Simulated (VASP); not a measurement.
```
P
1.0
    1.64775    -5.46504     0.00000
    1.64775     5.46504     0.00000
    0.00000     0.00000     4.54364
P
4
Direct
  0.40638   0.59679   0.90867
  0.59409   0.40106   0.08244
  0.10201   0.91197   0.41421
  0.89752   0.09019   0.59468
```

Level of theory: PBE GGA, VASP's PBE PAW potentials (set 64) (plane waves; VASP). Settings: 300 eV cut-off, 7×7×5 Γ-centred mesh, Fermi-Dirac smearing of 0.10 eV, potentials P.

**Question.** Give the force on each atom (eV/Å).

**Answer.** 
| atom | Fx | Fy | Fz |
|---|---|---|---|
| P1 | -0.286 | 0.142 | 0.723 |
| P2 | 0.273 | -0.119 | 0.281 |
| P3 | -0.334 | -0.192 | -0.191 |
| P4 | 0.347 | 0.168 | -0.813 |

**Question.** Give the stress tensor in GPa (positive for a compressed cell).

**Answer.** 
```
 1.63   0.24  -1.47
 0.24   1.50  -0.38
-1.47  -0.38   1.63
```
The pressure is its mean diagonal, 1.59 GPa.

The structure comes from a computed database's P entry; how it stands against other phases isn't given here. The cell was not relaxed at this level, atoms are displaced from their ideal sites.
